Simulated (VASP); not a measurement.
Method: AM05 GGA, VASP's PBE PAW potentials (set 64) (plane waves; VASP).

VASP ran on this input.

KPOINTS:
```
Automatic mesh
0
Gamma
8 8 5
0 0 0
```

**INCAR**
```
# general
SYSTEM = SiC
PREC   = Accurate
ENCUT  = 520
LREAL  = F
LASPH  = T

# electronic loop
EDIFF  = 1E-7
NELM   = 100
ALGO   = Normal

# smearing
ISMEAR = 0
SIGMA  = 0.05

# functional
GGA    = AM

# ions
IBRION = 2
NSW    = 30
ISIF   = 4
EDIFFG = -0.01

# output
LWAVE  = F
LCHARG = F
```

### POSCAR
```
SiC
1
    1.5677258936    -2.7153806529     0.0000000000
    1.5677258936     2.7153806529     0.0000000000
    0.0000000000     0.0000000000     5.1471433531
Si C
2 2
Direct
  0.6666670000   0.3333330000   0.4995977425
  0.3333330000   0.6666670000   0.9995977425
  0.6666670000   0.3333330000   0.8754022575
  0.3333330000   0.6666670000   0.3754022575
```

POTCAR, in this order: Si C (PBE.64 set). Program: vasp_std.

The run wrote:

### OSZICAR
```
       N       E                     dE             d eps       ncg     rms          rms(c)
DAV:   1     0.342701498534E+02    0.34270E+02   -0.73015E+03   720   0.118E+03
DAV:   2    -0.310798724697E+02   -0.65350E+02   -0.60771E+02  1020   0.186E+02
DAV:   3    -0.342051370543E+02   -0.31253E+01   -0.31101E+01   952   0.413E+01
DAV:   4    -0.342447216510E+02   -0.39585E-01   -0.39559E-01   900   0.535E+00
DAV:   5    -0.342454802502E+02   -0.75860E-03   -0.75849E-03   948   0.708E-01    0.117E+01
DAV:   6    -0.311789266430E+02    0.30666E+01   -0.91030E+00   888   0.188E+01    0.539E+00
DAV:   7    -0.310895463716E+02    0.89380E-01   -0.73411E-01   928   0.567E+00    0.231E+00
DAV:   8    -0.310683518240E+02    0.21195E-01   -0.42118E-02   852   0.153E+00    0.508E-01
DAV:   9    -0.310672288030E+02    0.11230E-02   -0.59027E-03   892   0.580E-01    0.145E-01
DAV:  10    -0.310675537348E+02   -0.32493E-03   -0.60331E-04   868   0.185E-01    0.499E-02
DAV:  11    -0.310675770209E+02   -0.23286E-04   -0.11652E-04   860   0.832E-02    0.829E-03
DAV:  12    -0.310675774340E+02   -0.41316E-06   -0.39851E-06   884   0.161E-02    0.274E-03
DAV:  13    -0.310675778051E+02   -0.37102E-06   -0.58978E-07   892   0.636E-03    0.226E-03
DAV:  14    -0.310675778307E+02   -0.25676E-07   -0.35552E-08   560   0.156E-03
   1 F= -.31067578E+02 E0= -.31067578E+02  d E =-.310676E+02
       N       E                     dE             d eps       ncg     rms          rms(c)
DAV:   1    -0.310675895991E+02   -0.11794E-04   -0.18028E-03   760   0.381E-01    0.820E-03
DAV:   2    -0.310675902483E+02   -0.64921E-06   -0.19869E-05   940   0.350E-02    0.461E-03
DAV:   3    -0.310675896031E+02    0.64522E-06   -0.11732E-06   868   0.926E-03    0.107E-03
DAV:   4    -0.310675896090E+02   -0.58531E-08   -0.24957E-07   768   0.351E-03
   2 F= -.31067590E+02 E0= -.31067590E+02  d E =-.117782E-04
```

**OUTCAR**
```
------------------------ aborting loop because EDIFF is reached ----------------------------------------
  FORCE on cell =-STRESS in cart. coord.  units (eV):
  Direction    XX          YY          ZZ          XY          YZ          ZX
  --------------------------------------------------------------------------------------
  Total       -3.1627871     -3.1627866     -3.1765704      0.0000000      0.0000000      0.0000000
  in kB     -115.6334367   -115.6334173   -116.1373629      0.0000000      0.0000000      0.0000000
  external PRESSURE =    -115.8014057 kB  Pullay stress =       0.0000000 kB
  volume of cell :       43.82
      direct lattice vectors                 reciprocal lattice vectors
     1.567850378 -2.715596284  0.000000000     0.318907982 -0.184121625  0.000000000
     1.567850378  2.715596284  0.000000000     0.318907982  0.184121625  0.000000000
     0.000000000  0.000000000  5.146326005     0.000000000  0.000000000  0.194313380
  FREE ENERGIE OF THE ION-ELECTRON SYSTEM (eV)
  ---------------------------------------------------
  free  energy   TOTEN  =       -31.0675896090 eV

  energy  without entropy=      -31.0675896090  energy(sigma->0) =      -31.06758961

 reached required accuracy - stopping structural energy minimisation
```
(Selected blocks of OUTCAR.)

**CONTCAR**
```
SiC
   1.00000000000000
     1.5678503776617381   -2.7155962844454540    0.0000000000000000
     1.5678503776617381    2.7155962844454540    0.0000000000000000
     0.0000000000000000    0.0000000000000000    5.1463260048625292
  Si              C
     2     2
Direct
     0.6666669999999968    0.3333330000000032    0.4994796988748769
     0.3333330000000032    0.6666669999999968    0.9994796988748769
     0.6666669999999968    0.3333330000000032    0.8755203011251231
     0.3333330000000032    0.6666669999999968    0.3755203011251231
```

**OUTCAR**
```
 val. band max:        7.5926254050   @ k =   0.0000   0.0000   0.0000

 cond. band min:      10.0786552331   @ k =   0.3750   0.2500   0.0000


 Fermi energy:         7.7941764005

 k-point     1 :       0.0000    0.0000    0.0000
  band No.  band energies     occupation
      1      -7.5180      2.00000
      2      -4.1234      2.00000
      3      -0.8298      2.00000
      4       6.2985      2.00000
      5       6.2986      2.00000
      6       7.4924      2.00000
      7       7.5926      2.00000
      8       7.5926      2.00000
      9      11.8954      0.00000
     10      13.1967      0.00000
     11      13.8558      0.00000
     12      13.8558      0.00000

 k-point     2 :       0.1250    0.0000    0.0000
  band No.  band energies     occupation
      1      -7.2586      2.00000
      2      -3.9022      2.00000
      3      -0.5961      2.00000
      4       4.9435      2.00000
      5       5.8827      2.00000
      6       6.6231      2.00000
      7       7.3008      2.00000
      8       7.4312      2.00000
      9      12.3912      0.00000
     10      13.5024      0.00000
     11      13.9374      0.00000
     12      14.3433      0.00000

 k-point     3 :       0.2500    0.0000    0.0000
  band No.  band energies     occupation
      1      -6.4982      2.00000
      2      -3.2927      2.00000
      3       0.0297      2.00000
      4       2.6202      2.00000
      5       4.6555      2.00000
      6       5.1367      2.00000
      7       6.5971      2.00000
      8       6.9883      2.00000
      9      11.3658      0.00000
     10      13.2072      0.00000
     11      14.2317      0.00000
     12      14.8395      0.00000

 k-point     4 :       0.3750    0.0000    0.0000
  band No.  band energies     occupation
      1      -5.3231      2.00000
      2      -2.6615      2.00000
      3       0.1046      2.00000
      4       1.6459      2.00000
      5       2.6521      2.00000
      6       4.5694      2.00000
...
```

The compound is SiC in the wurtzite structure, the rare 2H polytype. This cell is one point of a volume scan, at 1.06 of the reference volume. The conduction band minimum in the log is only the lowest point on the 8×8×5 mesh, which misses K (1/3, 1/3, 0), where 2H-SiC has its true minimum, so the gap read from these band edges is too wide for this level. Symmetry was kept, so distortions that lower it aren't found.
